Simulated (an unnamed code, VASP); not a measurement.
# Ga7As7H16 (GaAs wire along [100], 14 atoms a period, H-terminated) in two plane-wave programs, part 2 of 3

One calculation is typed for both programs; each brings its own data sets. How far apart do they land? Of the first pair: The structure shown is the start of the unnamed-code relaxation below; VASP solves that cell, so the two are compared at the walk's first step.

VASP 6.6.1 and the unnamed code.

So far: Starting point; the unnamed code: relaxation, PBE.

## 3. VASP: single point, PBE, start cell, pair 1

Level of this step: PBE; plane waves and PAW (Ga_d, H, As) (VASP).

The same cell, functional, mesh and smearing now go to VASP, with its own data sets.

Lines of VASP's logs that name or quote its potential files are left out.

Input file INCAR:

```
SYSTEM = Ga7As7H16
PREC = Accurate
ENCUT = 400
EDIFF = 1E-06
NELM = 120
ISMEAR = -1
SIGMA = 0.05
LREAL = .FALSE.
ALGO = Normal
GGA = PE
NBANDS = 92
LORBIT = 11
LWAVE = .FALSE.
LCHARG = .FALSE.
ISIF = 2
LASPH = .TRUE.
GGA_COMPAT = .FALSE.
EFERMI = MIDGAP
KPAR = 4
```

Input file POSCAR:

```
Ga7As7H16
1.0
   15.7950000000      0.0000000000      0.0000000000
    0.0000000000     15.7950000000      0.0000000000
    0.0000000000      0.0000000000      6.2036278467
Ga H As
7 16 7
Direct
    0.2628888256      0.6521188351      0.9366991611
    0.4502962963      0.4571106679      0.0033127390
    0.6377429566      0.6422163343      0.0373786123
    0.2646663501      0.4435856917      0.5255394232
    0.4614771763      0.2619568851      0.4793005115
    0.4471705603      0.6245577714      0.5020973335
    0.6341126306      0.4500782526      0.4923216021
    0.3181515036      0.3170477999      0.1113371107
    0.4157918962      0.7848232352      0.1655789202
    0.1906583096      0.6101349794      0.0774098659
    0.6955874011      0.7062137385      0.1689327642
    0.2055343463      0.5002666667      0.3766247844
    0.5326675530      0.2265140234      0.3198264063
    0.7024391263      0.4005513137      0.3518650786
    0.3077928458      0.7697918329      0.4182031972
    0.6058034821      0.7640838240      0.5860744857
    0.7838752770      0.5958967395      0.6520136443
    0.2338077873      0.3762167142      0.7031185796
    0.4032132953      0.2068157645      0.6353464614
    0.2515365622      0.7284319088      0.7683515385
    0.5032032289      0.7900923077      0.8488186478
    0.5968329218      0.3212752137      0.8897158463
    0.7704109528      0.4913445394      0.9164321491
    0.3714559671      0.3688838240      0.2772089240
    0.3576029756      0.7150988921      0.2523847398
    0.5455729028      0.5456272871      0.2530572495
    0.3570984489      0.5438580563      0.7577277548
    0.5359987338      0.3692659702      0.7345134351
    0.5468025324      0.7142005698      0.7411060292
    0.7135908199      0.5459202279      0.7677028858
```

Input file KPOINTS:

```
Automatic mesh
0
Gamma
1 1 10
0 0 0
```

Potentials, in the order of the species: Ga_d, H and As (PBE family, release 64).

Command:

```sh
> mpirun -np 4 vasp_std
```

Numbers of over 12 decimals in the logs are rounded to 6 here.

The log of the run:

```text
[banner, memory and clock lines left out]
running    4 mpi-ranks, on    1 nodes
 distrk:  each k-point on    1 cores,    4 groups
 distr:  one band on    1 cores,    1 groups

 POSCAR found type information on POSCAR GaH As
 POSCAR found :  3 types and      30 ions
|                                                                             |
|               ----> ADVICE to this user running VASP <----                  |
|                                                                             |
|     You have a (more or less) 'large supercell' and for larger cells it     |
|     might be more efficient to use real-space projection operators.         |
|     Therefore, try LREAL= Auto in the INCAR file.                           |
|     Mind: For very accurate calculation, you might also keep the            |
|     reciprocal projection scheme (i.e. LREAL=.FALSE.).                      |
|                                                                             |

 LDA part: xc-table for (Slater+PW92), standard interpolation
 POSCAR, INCAR and KPOINTS ok, starting setup
 FFT: planning ... GRIDC
 FFT: planning ... GRID_SOFT
 FFT: planning ... GRID
 WAVECAR not read
 entering main loop
       N       E                     dE             d eps       ncg     rms          rms(c)
DAV:   1     0.842977659908E+03    0.84298E+03   -0.49897E+04  1360   0.107E+03
DAV:   2     0.219685762262E+00   -0.84276E+03   -0.81494E+03  1516   0.266E+02
DAV:   3    -0.104690874695E+03   -0.10491E+03   -0.10420E+03  1356   0.100E+02
DAV:   4    -0.110884240502E+03   -0.61934E+01   -0.61767E+01  1520   0.279E+01
DAV:   5    -0.110996834802E+03   -0.11259E+00   -0.11250E+00  1592   0.374E+00    0.133E+01
DAV:   6    -0.107394381486E+03    0.36025E+01   -0.25678E+00  1568   0.145E+01    0.731E+00
DAV:   7    -0.106146846925E+03    0.12475E+01   -0.56837E+00  1304   0.847E+00    0.151E+00
DAV:   8    -0.106131967910E+03    0.14879E-01   -0.11756E+00  1416   0.626E+00    0.991E-01
DAV:   9    -0.106111891674E+03    0.20076E-01   -0.13544E-01  1464   0.226E+00    0.348E-01
DAV:  10    -0.106109935741E+03    0.19559E-02   -0.25383E-02  1464   0.769E-01    0.211E-01
DAV:  11    -0.106110887897E+03   -0.95216E-03   -0.38554E-03  1416   0.418E-01    0.763E-02
DAV:  12    -0.106111444319E+03   -0.55642E-03   -0.19234E-03  1344   0.248E-01    0.675E-02
DAV:  13    -0.106113128438E+03   -0.16841E-02   -0.14640E-03  1328   0.176E-01    0.283E-02
DAV:  14    -0.106114104080E+03   -0.97564E-03   -0.38983E-04  1376   0.111E-01    0.196E-02
DAV:  15    -0.106115162520E+03   -0.10584E-02   -0.11618E-04  1424   0.448E-02    0.959E-03
DAV:  16    -0.106115650999E+03   -0.48848E-03   -0.65928E-05  1416   0.287E-02    0.588E-03
DAV:  17    -0.106115938247E+03   -0.28725E-03   -0.22578E-05  1312   0.202E-02    0.371E-03
DAV:  18    -0.106116062608E+03   -0.12436E-03   -0.66596E-06  1120   0.110E-02    0.217E-03
DAV:  19    -0.106116205520E+03   -0.14291E-03   -0.82578E-06  1064   0.671E-03    0.134E-03
DAV:  20    -0.106116245472E+03   -0.39952E-04   -0.17393E-06  1112   0.485E-03    0.957E-04
DAV:  21    -0.106116271478E+03   -0.26006E-04   -0.14279E-06   984   0.333E-03    0.568E-04
DAV:  22    -0.106116276939E+03   -0.54602E-05   -0.34180E-07  1000   0.202E-03    0.306E-04
DAV:  23    -0.106116278115E+03   -0.11762E-05   -0.16557E-07   904   0.156E-03    0.213E-04
DAV:  24    -0.106116278411E+03   -0.29624E-06   -0.64561E-08   888   0.105E-03
   1 F= -.10611628E+03 E0= -.10611628E+03  d E =-.384614E-11
```

Parts of OUTCAR (step 3):

```text
ion  position               nearest neighbor table
   1  0.263  0.652  0.937-  10 1.58  20 1.60  27 2.52  25 2.66
   2  0.450  0.457  0.003-  27 2.52  24 2.53  28 2.56  26 2.57
   3  0.638  0.642  0.037-  11 1.59  26 2.50  30 2.56  29 2.60
   4  0.265  0.444  0.526-  12 1.59  18 1.61  24 2.57  27 2.59
   5  0.461  0.262  0.479-  19 1.59  13 1.60  24 2.54  28 2.60
   6  0.447  0.625  0.502-  27 2.48  26 2.52  25 2.54  29 2.58
   7  0.634  0.450  0.492-  14 1.59  28 2.51  26 2.54  30 2.61
   8  0.318  0.317  0.111-  24 1.56
   9  0.416  0.785  0.166-  25 1.53
  10  0.191  0.610  0.077-   1 1.58
  11  0.696  0.706  0.169-   3 1.59
  12  0.206  0.500  0.377-   4 1.59
  13  0.533  0.227  0.320-   5 1.60
  14  0.702  0.401  0.352-   7 1.59
  15  0.308  0.770  0.418-  25 1.56
  16  0.606  0.764  0.586-  29 1.55
  17  0.784  0.596  0.652-  30 1.54
  18  0.234  0.376  0.703-   4 1.61
  19  0.403  0.207  0.635-   5 1.59
  20  0.252  0.728  0.768-   1 1.60
  21  0.503  0.790  0.849-  29 1.54
  22  0.597  0.321  0.890-  28 1.56
  23  0.770  0.491  0.916-  30 1.55
  24  0.371  0.369  0.277-   8 1.56   2 2.53   5 2.54   4 2.57
  25  0.358  0.715  0.252-   9 1.53  15 1.56   6 2.54   1 2.66
  26  0.546  0.546  0.253-   3 2.50   6 2.52   7 2.54   2 2.57
  27  0.357  0.544  0.758-   6 2.48   2 2.52   1 2.52   4 2.59
  28  0.536  0.369  0.735-  22 1.56   7 2.51   2 2.56   5 2.60
  29  0.547  0.714  0.741-  21 1.54  16 1.55   6 2.58   3 2.60
  30  0.714  0.546  0.768-  17 1.54  23 1.55   3 2.56   7 2.61

  LATTYP: Found a simple tetragonal cell.
 ALAT       =    15.7950000000
 C/A-ratio  =     0.3927589647

 Subroutine GETGRP returns: Found  1 space group operations
 (whereof  1 operations were pure point group operations)

The static configuration has the point symmetry C_1 .

 Found      6 irreducible k-points:

   k-points           NKPTS =      6   k-points in BZ     NKDIM =      6   number of bands    NBANDS=     92

   dimension x,y,z NGX =   108 NGY =  108 NGZ =   40
   dimension x,y,z NGXF=   216 NGYF=  216 NGZF=   80

   ENCUT  =  400.0 eV  29.40 Ry    5.42 a.u.  25.76 25.76 10.12*2*pi/ulx,y,z

   NELECT =     142.0000    total number of electrons

 k-points in reciprocal lattice and weights: Automatic mesh
   0.00000000  0.00000000  0.00000000       0.100
   0.00000000  0.00000000  0.10000000       0.200
   0.00000000  0.00000000  0.20000000       0.200
   0.00000000  0.00000000  0.30000000       0.200
   0.00000000  0.00000000  0.40000000       0.200
   0.00000000  0.00000000  0.50000000       0.100

 average (electrostatic) potential at core
       1 -72.5281       2 -73.0013       3 -73.3079       4 -72.1612       5 -72.2327
       6 -73.2755       7 -73.0397       8 -39.7283       9 -40.5676      10 -38.3409
      11 -39.0443      12 -38.0013      13 -38.0467      14 -38.7306      15 -40.3423
      16 -40.6972      17 -40.6730      18 -37.9461      19 -38.0584      20 -38.3367
      21 -40.8352      22 -40.0005      23 -40.6302      24 -56.7797      25 -57.5752
      26 -57.1639      27 -56.7960      28 -57.0513      29 -57.8933      30 -57.7981

 E-fermi :  -2.3905

 k-point     1 :       0.0000    0.0000    0.0000
  band No.  band energies     occupation
    ...
     67      -4.3499      2.00000
     68      -4.1338      2.00000
     69      -4.0669      2.00000
     70      -3.8778      2.00000
     71      -3.7595      2.00000
     72      -0.9528      0.00000
     73      -0.7140      0.00000
     74      -0.4848      0.00000
     75      -0.4638      0.00000
     76      -0.3182      0.00000
    ...

 k-point     2 :       0.0000    0.0000    0.1000
  band No.  band energies     occupation
    ...
     67      -4.3552      2.00000
     68      -4.1396      2.00000
     69      -4.0783      2.00000
     70      -3.8897      2.00000
     71      -3.7785      2.00000
     72      -0.9634      0.00000
     73      -0.7079      0.00000
     74      -0.5318      0.00000
     75      -0.4261      0.00000
     76      -0.3317      0.00000
    ...

 k-point     3 :       0.0000    0.0000    0.2000
  band No.  band energies     occupation
    ...
     67      -4.3648      2.00000
     68      -4.1627      2.00000
     69      -4.1119      2.00000
     70      -3.9211      2.00000
     71      -3.8294      2.00000
     72      -0.9830      0.00000
     73      -0.7867      0.00000
     74      -0.6285      0.00000
     75      -0.3742      0.00000
     76      -0.2738      0.00000
    ...

  Total       -6.2914707     -6.2806886    -15.0099876     -0.0082351      1.0249636      0.8285422
  in kB       -6.5129503     -6.5017887    -15.5383864     -0.0085250      1.0610455      0.8577095
  external PRESSURE =      -9.5177085 kB  Pullay stress =       0.0000000 kB

  energy-cutoff  :      400.00
  volume of cell :     1547.69
      direct lattice vectors                 reciprocal lattice vectors
    15.795000000  0.000000000  0.000000000     0.063311174  0.000000000  0.000000000
     0.000000000 15.795000000  0.000000000     0.000000000  0.063311174  0.000000000
     0.000000000  0.000000000  6.203627847     0.000000000  0.000000000  0.161196001

 POSITION                                       TOTAL-FORCE (eV/Angst)
 -----------------------------------------------------------------------------------
      4.15233     10.30022      5.81093        -0.136300      0.170237     -0.085228
      7.11243      7.22006      0.02055        -0.033477     -0.064535      0.017422
     10.07315     10.14381      0.23188         0.071973      0.063132     -0.119742
      4.18040      7.00644      3.26025        -0.179181     -0.094583      0.100748
      7.28903      4.13761      2.97340         0.048857     -0.204202     -0.003174
      7.06306      9.86489      3.11482        -0.039057      0.006834     -0.007329
     10.01581      7.10899      3.05418         0.088748     -0.078850      0.020652
      5.02520      5.00777      0.69069         0.206267      0.188568      0.432717
      6.56743     12.39628      1.02719        -0.009883     -0.023228      0.143969
      3.01145      9.63708      0.48022         0.246449      0.126411     -0.224172
     10.98680     11.15465      1.04800        -0.139190     -0.142400     -0.224756
      3.24641      7.90171      2.33644         0.189260     -0.164178      0.277329
      8.41348      3.57779      1.98408        -0.244863      0.131423      0.335590
     11.09503      6.32671      2.18284        -0.179224      0.134854      0.249885
      4.86159     12.15886      2.59438         0.207211     -0.195852     -0.426599
      9.56867     12.06870      3.63579        -0.192507     -0.141393      0.385273
     12.38131      9.41219      4.04485        -0.094132     -0.070054      0.221742
      3.69299      5.94234      4.36189         0.141730      0.280335     -0.427093
      6.36875      3.26666      3.94145         0.213356      0.207446     -0.312299
      3.97302     11.50558      4.76657         0.055468     -0.278176      0.378775
      7.94810     12.47951      5.26576         0.036989     -0.075805     -0.184922
      9.42698      5.07454      5.51947        -0.178642      0.156766     -0.379614
     12.16864      7.76079      5.68520        -0.161897      0.168686     -0.357187
      5.86715      5.82652      1.71970        -0.107199     -0.021763     -0.302757
      5.64834     11.29499      1.56570        -0.224631     -0.004032      0.277946
      8.61732      8.61818      1.56987        -0.045419     -0.013720      0.043291
      5.64037      8.59024      4.70066         0.126621     -0.009148     -0.088528
      8.46610      5.83256      4.55665         0.092126      0.002306      0.145136
      8.63675     11.28080      4.59755         0.209086      0.019426     -0.064352
     11.27117      8.62281      4.76254         0.031461     -0.074507      0.177277
 -----------------------------------------------------------------------------------
    total drift:                                0.000770      0.005113     -0.006676

  FREE ENERGIE OF THE ION-ELECTRON SYSTEM (eV)
  ---------------------------------------------------
  free  energy   TOTEN  =      -106.1162784110 eV

  energy  without entropy=     -106.1162784110  energy(sigma->0) =     -106.11627841

 total charge
# of ion       s       p       d       tot
------------------------------------------
    1        0.884   0.821   9.982  11.686
    2        0.879   0.696   9.976  11.551
    3        0.874   0.778   9.980  11.631
    4        0.876   0.827   9.982  11.685
    5        0.876   0.834   9.982  11.693
    6        0.886   0.714   9.977  11.576
    7        0.877   0.772   9.980  11.629
    8        0.515   0.015   0.000   0.530
    9        0.535   0.016   0.000   0.551
   10        0.524   0.009   0.000   0.533
   11        0.524   0.009   0.000   0.532
   12        0.526   0.009   0.000   0.534
   13        0.525   0.008   0.000   0.533
   14        0.523   0.008   0.000   0.531
   15        0.517   0.015   0.000   0.532
   16        0.522   0.015   0.000   0.537
   17        0.528   0.016   0.000   0.543
   18        0.521   0.008   0.000   0.529
   19        0.524   0.008   0.000   0.532
   20        0.525   0.008   0.000   0.533
   21        0.529   0.016   0.000   0.545
   22        0.518   0.015   0.000   0.533
   23        0.522   0.015   0.000   0.537
   24        1.201   1.570   0.036   2.806
   25        1.204   1.585   0.051   2.840
   26        1.209   1.544   0.024   2.777
   27        1.210   1.544   0.024   2.777
   28        1.204   1.562   0.036   2.802
   29        1.201   1.589   0.051   2.841
   30        1.198   1.594   0.051   2.843
--------------------------------------------------
tot         22.956  16.620  70.130 109.705

[... 3 further parts left out ...]
```

## 4. Comparison

Known differences besides the potentials themselves: the data sets hold 212 valence electrons in the unnamed code (on its default PAW (the set named soft_2) files) and 142 in VASP; the cutoff is 420 eV in the unnamed code and 400 eV in VASP. Total energies have different zeros and are not compared.

Forces on 10 of the 30 atoms, those with the largest forces and the largest differences (eV/Å; atoms numbered as in POSCAR):

```
atom        unnamed x, y, z           VASP x, y, z
  H8    0.244, 0.225, 0.477    0.206, 0.189, 0.433
 H15  0.243, -0.236, -0.473  0.207, -0.196, -0.427
 H16  -0.236, -0.179, 0.430  -0.193, -0.141, 0.385
 H18   0.138, 0.276, -0.423   0.142, 0.280, -0.427
 H20   0.053, -0.273, 0.374   0.055, -0.278, 0.379
 H22  -0.222, 0.192, -0.423  -0.179, 0.157, -0.380
 H23  -0.206, 0.210, -0.402  -0.162, 0.169, -0.357
As25   -0.206, 0.090, 0.299  -0.225, -0.004, 0.278
As29   0.217, 0.114, -0.072   0.209, 0.019, -0.064
As30   0.125, -0.073, 0.187   0.031, -0.075, 0.177
```

The forces differ by 31 meV/Å r.m.s., which is 16.4 % of the r.m.s. force of 0.187 eV/Å (both taken over all components).

## 5. The unnamed code: relaxation, PBE

This run makes the geometry at which the two programs are then compared.

The structure compared here is the end of the unnamed-code relaxation.

This is the run of step 2 again, met here at its other cell.

[end of part 2 of 3]

[Lines on the potential files, build, host, timing and source positions are cut from VASP's logs without a mark.]

[Logs are printed without paths, hosts, clocks, repeated set-up lines and the standing remarks that a program may print on its own settings, such as how far it seeks lower states.]

[Hosts, paths, dates, database ids (printed as entryN), source tags and the programs' standing remarks are cut or masked in the printed files.]

[VASP runs that did not converge can be left out without a line of their own.]
